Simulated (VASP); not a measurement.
Here is a VASP 6.6.1 calculation.

File INCAR:

```
ALGO = Normal ; EDIFF = 1E-6
ENCUT = 520 ; GGA = PE
ISIF = 2 ; ISMEAR = -1
LASPH = True ; LCHARG = False
LREAL = False ; LWAVE = False
NBANDS = 30 ; NELM = 100
PREC = Accurate ; SIGMA = 0.05
```

KPOINTS

```
k-points
0
Gamma
  3 3 1
```

The input POSCAR:

```
MgAsW
1.0
    4.4470620000      0.0000000000      0.0000000000
   -0.1146710000      4.4936080000      0.0000000000
    0.0000000000      0.0000000000     23.3220791400
W Mg As
2 2 2
Direct
    0.1440092773      0.3740281751      0.3980416130
    0.6180337679      0.8528440843      0.5332250150
    0.1342691707      0.8855013610      0.4634609091
    0.6516960056      0.3558401178      0.6024956401
    0.6050205263      0.3807134490      0.4675191665
    0.1175137893      0.8553959313      0.6020717928
```

Potentials or basis: VASP PAW PBE potentials, release 64 (W_sv, Mg, As).

Command:

```sh
$ cat potpaw_PBE.64/W_sv/POTCAR potpaw_PBE.64/Mg/POTCAR potpaw_PBE.64/As/POTCAR > POTCAR
$ mpirun -np 1 vasp_std > vasp.out
```

(1) Estimate the band gap on the k mesh.

(2) Predict the largest force.

Results:

(1) none (metal or under the smearing width).

(2) 1.651 eV/Å.

Caveat: the k mesh is coarse (spacing up to 0.47 Å⁻¹), so the values aren't converged.

Time and hardware: the PBE single point behind this (6 atoms in its input) took 96 s (wall time) on one MPI rank of Intel Xeon 6975P-C (Granite Rapids). The host was shared, so the time is rough.
